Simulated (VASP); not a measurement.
# Ca4IN2 (a cell with a defect) in VASP: notebook

Runs on Ca4IN2 (a cell with a defect). Level: PBE. Tasks: single point.

Everything below comes from runs of VASP 6.6.1. Logs are shortened: lines on timing, memory, paths and dates and some standing lists are left out, and cuts for length are marked.

## 1. Starting point

The cell holds a defect, 7 atoms: a = 3.972 Å, b = 3.968 Å, c = 21.930 Å, α = 90.03°, β = 90.76°, γ = 59.39°.

The cell was built by a generator and needn't be a form met in nature.

## 2. Single point, PBE

The input, INCAR:

```
PREC = Accurate ; ENCUT = 520
EDIFF = 1E-7 ; ISMEAR = -1
SIGMA = 0.1 ; LREAL = False
LASPH = True ; NELM = 100
ALGO = Normal ; ISIF = 2
LWAVE = False ; LCHARG = False
GGA = PE ; NBANDS = 38
```

The input, KPOINTS:

```
Automatic mesh
0
Gamma
  4 4 1
```

The input, POSCAR:

```
Ca4IN2
1.0
    1.9684820000      3.4498010000     -0.0260630000
   -1.9648670000      3.4477140000     -0.0007800000
   -0.1446500000     -0.0886680000     21.9297700000
I N Ca
1 2 4
Direct
    0.6367254613      0.6562403273      0.2422305315
    0.9892978746      0.0092361023      0.9992695899
    0.9783941838     -0.0093973722      0.4934111738
    0.3441189762      0.3104826198      0.0837535893
    0.6401121247      0.6734917826      0.5934214798
    0.3607105670      0.3241078602      0.4200374652
    0.6443845991      0.6555293966      0.9111123787
```

Potentials or basis: VASP PAW PBE potentials, release 64 (I, N, Ca_sv).

On the command line:

```console
cat potpaw_PBE.64/I/POTCAR potpaw_PBE.64/N/POTCAR potpaw_PBE.64/Ca_sv/POTCAR > POTCAR
mpirun -np 1 vasp_std > vasp.out
```

OUTCAR:

```text
PREC = Accurate
   ENCUT = 520
   EDIFF = 1E-7
   ISMEAR = -1
   LREAL = False
   LASPH = True
   NELM = 100
   ISIF = 2
   GGA = PE

 ion  position               nearest neighbor table
   1  0.637  0.656  0.242-
   2  0.989  0.009  0.999-
   3  0.978  0.991  0.493-
   4  0.344  0.310  0.084-
   5  0.640  0.673  0.593-
   6  0.361  0.324  0.420-
   7  0.644  0.656  0.911-

  LATTYP: Found a triclinic cell.
 ALAT       =     3.9719929008
 B/A-ratio  =     0.9902915007
 C/A-ratio  =     5.5212652319
 COS(alpha) =     0.0130253967
 COS(beta)  =     0.0133419453
 COS(gamma) =     0.4960832077

  Lattice vectors:

 A1 = (   1.9684820000,   3.4498010000,  -0.0260630000)
 A2 = (   3.9333490000,   0.0020870000,  -0.0252830000)
 A3 = (   0.1446500000,   0.0886680000, -21.9297700000)

Analysis of symmetry for initial positions (statically):
=====================================================================
 Subroutine PRICEL returns:
 Original cell was already a primitive cell.

 Routine SETGRP: Setting up the symmetry group for a
 triclinic supercell.

 Subroutine GETGRP returns: Found  1 space group operations
 (whereof  1 operations were pure point group operations)
 out of a pool of  2 trial point group operations.

The static configuration has the point symmetry C_1 .

Analysis of symmetry for dynamics (positions and initial velocities):
=====================================================================
 Subroutine PRICEL returns:
 Original cell was already a primitive cell.

 Routine SETGRP: Setting up the symmetry group for a
 triclinic supercell.

 Subroutine GETGRP returns: Found  1 space group operations
 (whereof  1 operations were pure point group operations)
 out of a pool of  2 trial point group operations.

The dynamic configuration has the point symmetry C_1 .

 Subroutine INISYM returns: Found  1 space group operations
 (whereof  1 operations are pure point group operations),
 and found     1 'primitive' translations

----------------------------------------------------------------------------------------

                                     Primitive cell

  volume of cell :     297.4636
[... 77 lines left out ...]
   ICHARG =      2    charge: 1-file 2-atom 10-const
   ISPIN  =      1    spin polarized calculation?
   LNONCOLLINEAR =      F non collinear calculations
   LSORBIT =      F    spin-orbit coupling
   LASPH  =      T    aspherical Exc in radial PAW
   ENCUT  =  520.0 eV  38.22 Ry    6.18 a.u.   7.39  7.38 40.78*2*pi/ulx,y,z
   NELM   =    100;   NELMIN=  2; NELMDL= -5     # of ELM steps
   EDIFF  = 0.1E-06   stopping-criterion for ELM
   LREAL  =      F    real-space projection
   EDIFFG = 0.1E-05   stopping-criterion for IOM
   NSW    =      0    number of steps for IOM
   IBRION =     -1    ionic relax: 0-MD 1-quasi-New 2-CG
   NFREE  =      0    steps in history (QN), initial steepest desc. (CG)
   ISIF   =      2    stress and relaxation
   ISYM   =      2    0-nonsym 1-usesym 2-fastsym
   POTIM  = 0.5000    time-step for ionic-motion
   TEBEG  =    0.0;   TEEND  =   0.0 temperature during run
   PSTRESS=    0.0 pullay stress
   NELECT =      57.0000    total number of electrons
   NUPDOWN=      -1.0000    fix difference up-down
   EMIN   =  10.00;   EMAX   =-10.00  energy-range for DOS
   EFERMI =   0.00;   METHOD = LEGACY
   ISMEAR =    -1;   SIGMA  =   0.10  broadening in eV -4-tet -1-fermi 0-gaus
   EFERMI_NEDOS =   21; number of points for ismear=-14 and -15
   IALGO  =     38    algorithm
   IMIX   =      4    mixing-type and parameters
     AMIX     =   0.40;   BMIX     =  1.00
     AMIX_MAG =   1.60;   BMIX_MAG =  1.00
  volume/ion in A,a.u.               =      42.49       286.77
  Fermi-wavevector in a.u.,A,eV,Ry     =   0.943819  1.783558 12.119980  0.890793
  Thomas-Fermi vector in A             =   2.071563
   LORBIT       =      0    0 simple, 1 ext, 2 COOP (PROOUT), +10 PAW based schemes
   GGA     = PE    functional components
[... 5 lines left out ...]
 non-spin polarized calculation
  energy-cutoff  :      520.00
  volume of cell :      297.46
 maximum number of plane-waves:      8065
 NGX is ok and might be reduce to    30
   NGX = 15   NGY = 15   NGZ = 81

 number of electron      57.0000004 magnetization

 Free energy of the ion-electron system (eV)
  ---------------------------------------------------
  ext. energy  EPLUGINS =         0.00000000
  ---------------------------------------------------
  free energy    TOTEN  =       -24.39048433 eV

  energy without entropy =      -24.17107848  energy(sigma->0) =      -24.28078141

 E-fermi :   0.7760     XC(G=0):  -6.8628

 val. band max:        0.7636535321   @ k =   0.0000   0.0000   0.0000
 cond. band min:       0.8232396254   @ k =   0.0000   0.0000   0.0000
 fundamental gap:      0.0595860933
 Fermi energy:         0.7759685635

 k-point     1 :       0.0000    0.0000    0.0000
  band No.  band energies     occupation
      1     -41.7166      2.00000
      2     -41.3451      2.00000
      3     -41.2529      2.00000
      4     -40.8081      2.00000
      5     -22.6512      2.00000
      6     -22.6434      2.00000
[... 399 lines left out ...]
     37       3.0311      0.00000
     38       3.3736      0.00000

------------------------ aborting loop because EDIFF is reached ----------------------------------------

  FORCE on cell =-STRESS in cart. coord.  units (eV):
  Direction    XX          YY          ZZ          XY          YZ          ZX
  --------------------------------------------------------------------------------------
  -------------------------------------------------------------------------------------
  Total       -5.9526525     -5.7789031    -26.7009895     -0.2768765     -0.0428933     -0.2164546
  in kB      -32.0617522    -31.1259156   -143.8149643     -1.4912927     -0.2310289     -1.1658522
  external PRESSURE =     -69.0008774 kB  Pullay stress =       0.0000000 kB

 VOLUME and BASIS-vectors are now :
 -----------------------------------------------------------------------------
  energy-cutoff  :      520.00
  volume of cell :      297.46
      direct lattice vectors                 reciprocal lattice vectors
     1.968482000  3.449801000 -0.026063000     0.254173958  0.144855341  0.002262235
    -1.964867000  3.447714000 -0.000780000    -0.254320280  0.145108795 -0.001090797
    -0.144650000 -0.088668000 21.929770000     0.000293034  0.000177318  0.045602763

 POSITION                                       TOTAL-FORCE (eV/Angst)
 -----------------------------------------------------------------------------------
     -0.07108      4.43763      5.29495        -0.006347     -0.002383     -0.366892
      1.78472      3.35612     21.88796        -0.047603      0.057738      0.417597
     -0.09182      6.74683     10.79412         0.009670     -0.054097     -0.705672
      0.05522      2.25017      1.82749         0.015805     -0.004154     -2.096632
     -0.14911      4.47765     12.99639        -0.042842     -0.015670     -2.372632
      0.01247      2.32457      9.20167         0.031053      0.070288      2.514745
     -0.15136      4.40229     19.96318         0.040264     -0.051721      2.609486
 -----------------------------------------------------------------------------------
    total drift:                               -0.000076      0.000069     -0.000341

  FREE ENERGIE OF THE ION-ELECTRON SYSTEM (eV)
  ---------------------------------------------------
  free  energy   TOTEN  =       -24.3904843299 eV

  energy  without entropy=      -24.1710784826  energy(sigma->0) =      -24.28078141
```

Run time: 2.4 min. Hardware: 1 thread of Intel Xeon 6975P-C (Granite Rapids), shared host; peak memory 0.42 GiB.

Results:

- Free energy: -24.3905 eV
- Pressure: -6.9 GPa
- Largest force: 2.610 eV/Å
- Band gap on the k mesh: none (metal or under the smearing width)

Forces in eV/Å, atoms in the order of the input:
```
I   -0.006 -0.002 -0.367
N   -0.048  0.058  0.418
N    0.010 -0.054 -0.706
Ca   0.016 -0.004 -2.097
Ca  -0.043 -0.016 -2.373
Ca   0.031  0.070  2.515
Ca   0.040 -0.052  2.609
```

Levels at points of the mesh, in eV from the Fermi level:
```
           k point  band 24  band 25  band 26  band 27  band 28  band 29  band 30  band 31  band 32  band 33
(0.00, 0.00, 0.00)    -1.07    -0.09    -0.04    -0.02    -0.01     0.05     0.10     0.11     0.96     1.29
(0.50, 0.00, 0.00)    -1.24    -1.15    -0.73    -0.26    -0.20     0.44     0.66     0.74     0.94     1.39
(0.00, 0.50, 0.00)    -1.25    -1.18    -0.74    -0.28    -0.27     0.48     0.67     0.73     0.94     1.41
(0.50, 0.50, 0.00)    -1.26    -1.22    -0.65    -0.28    -0.24     0.41     0.63     0.72     0.91     1.37
```

Caveat: the k mesh is coarse (spacing up to 0.46 Å⁻¹), so the values aren't converged; an odd number of electrons without spin polarisation forces a metal; a magnetic or distorted state may lie lower. The run has no spin-orbit coupling, so splittings on I are missing.

## 3. Single point, PBE

INCAR: that of step 2 with these lines changed.

```diff
@@ -3,3 +3,3 @@
 SIGMA = 0.1 ; LREAL = False
-LASPH = True ; NELM = 100
+LASPH = True ; NELM = 60
 ALGO = Normal ; ISIF = 2
```

KPOINTS is that of step 2.

The input, POSCAR:

```
Ca4IN2
1.0
    1.9684820000      3.4498010000     -0.0260630000
   -1.9648670000      3.4477140000     -0.0007800000
   -0.1446500000     -0.0886680000     21.9297700000
I N Ca
1 2 4
Direct
    0.6311896218      0.6571399156      0.2422528492
    0.9991063193      0.0066123633      1.0016411420
    0.9962236482     -0.0381472662      0.4855694712
    0.3447722678      0.3091841412      0.0836176104
    0.6412781943      0.6750912363      0.5916978247
    0.3675726639      0.3267700110      0.4216976251
    0.6363287834      0.6670481871      0.9120206429
```

Potentials or basis: VASP PAW PBE potentials, release 64 (I, N, Ca_sv).

On the command line:

```console
cat potpaw_PBE.64/I/POTCAR potpaw_PBE.64/N/POTCAR potpaw_PBE.64/Ca_sv/POTCAR > POTCAR
mpirun -np 1 vasp_std > vasp.out
```

OUTCAR:

```text
PREC = Accurate
   ENCUT = 520
   EDIFF = 1E-7
   ISMEAR = -1
   LREAL = False
   LASPH = True
   NELM = 60
   ISIF = 2
   GGA = PE

 ion  position               nearest neighbor table
   1  0.631  0.657  0.242-
   2  0.999  0.007  0.002-
   3  0.996  0.962  0.486-
   4  0.345  0.309  0.084-
   5  0.641  0.675  0.592-
   6  0.368  0.327  0.422-
   7  0.636  0.667  0.912-

[... 605 lines left out ...]
  --------------------------------------------------------------------------------------
  -------------------------------------------------------------------------------------
  Total       -6.1977690     -6.1313536    -25.1010301     -0.3204261      0.0993083     -0.1691008
  in kB      -33.3819810    -33.0242594   -135.1973770     -1.7258562      0.5348872     -0.9107985
  external PRESSURE =     -67.2012058 kB  Pullay stress =       0.0000000 kB

 VOLUME and BASIS-vectors are now :
 -----------------------------------------------------------------------------
  energy-cutoff  :      520.00
  volume of cell :      297.46
      direct lattice vectors                 reciprocal lattice vectors
     1.968482000  3.449801000 -0.026063000     0.254173958  0.144855341  0.002262235
    -1.964867000  3.447714000 -0.000780000    -0.254320280  0.145108795 -0.001090797
    -0.144650000 -0.088668000 21.929770000     0.000293034  0.000177318  0.045602763

 POSITION                                       TOTAL-FORCE (eV/Angst)
 -----------------------------------------------------------------------------------
     -0.08375      4.42163      5.29559        -0.005489     -0.003426     -0.440213
      1.95349      3.46937      0.00995        -0.007665      0.069904      0.443856
      0.00090      6.70991     10.62171         0.070248     -0.025939     -0.541916
      0.05908      2.24796      1.82449         0.007656     -0.011762     -2.092668
     -0.14971      4.48734     12.95856        -0.066619      0.005875     -2.216050
      0.02050      2.35727      9.23790        -0.006312      0.022282      2.267375
     -0.18998      4.41413     19.98330         0.008182     -0.056934      2.579616
 -----------------------------------------------------------------------------------
    total drift:                               -0.000007     -0.000076      0.000366

  FREE ENERGIE OF THE ION-ELECTRON SYSTEM (eV)
  ---------------------------------------------------
  free  energy   TOTEN  =       -24.7637096490 eV

  energy  without entropy=      -24.5431322591  energy(sigma->0) =      -24.65342095
```

stdout:

```text
POSCAR found type information on POSCAR I N Ca
 POSCAR found :  3 types and       7 ions
 scaLAPACK will be used
 LDA part: xc-table for (Slater+PW92), standard interpolation
 POSCAR, INCAR and KPOINTS ok, starting setup
 FFT: planning ... GRIDC
 FFT: planning ... GRID_SOFT
 FFT: planning ... GRID
 WAVECAR not read
 entering main loop
```

It took 2.5 min on 1 thread of Intel Xeon 6975P-C (Granite Rapids), shared host; peak memory 0.43 GiB.

What came out:

```yaml
Free_energy: -24.7637 eV
Pressure: -6.7 GPa
Largest_force: 2.580 eV/Å
Band_gap_on_the_k_mesh: none (metal or under the smearing width)
```

Forces on the atoms (eV/Å):
```
I   -0.005 -0.003 -0.440
N   -0.008  0.070  0.444
N    0.070 -0.026 -0.542
Ca   0.008 -0.012 -2.093
Ca  -0.067  0.006 -2.216
Ca  -0.006  0.022  2.267
Ca   0.008 -0.057  2.580
```

Levels at points of the mesh, in eV from the Fermi level:
| k point | band 24 | band 25 | band 26 | band 27 | band 28 | band 29 | band 30 | band 31 | band 32 | band 33 |
| --- | --- | --- | --- | --- | --- | --- | --- | --- | --- | --- |
| (0.00, 0.00, 0.00) | -1.00 | -0.14 | -0.04 | -0.03 | -0.01 | 0.08 | 0.13 | 0.24 | 1.13 | 1.27 |
| (0.50, 0.00, 0.00) | -1.21 | -0.97 | -0.69 | -0.25 | -0.18 | 0.38 | 0.64 | 0.73 | 0.93 | 1.62 |
| (0.00, 0.50, 0.00) | -1.22 | -1.00 | -0.70 | -0.28 | -0.21 | 0.46 | 0.65 | 0.73 | 0.93 | 1.64 |
| (0.50, 0.50, 0.00) | -1.23 | -1.08 | -0.61 | -0.30 | -0.23 | 0.34 | 0.61 | 0.72 | 0.91 | 1.58 |

Caveat: the k mesh is coarse (spacing up to 0.46 Å⁻¹), so the values aren't converged; an odd number of electrons without spin polarisation forces a metal; a magnetic or distorted state may lie lower.

(Continued in part 2 of 2.)
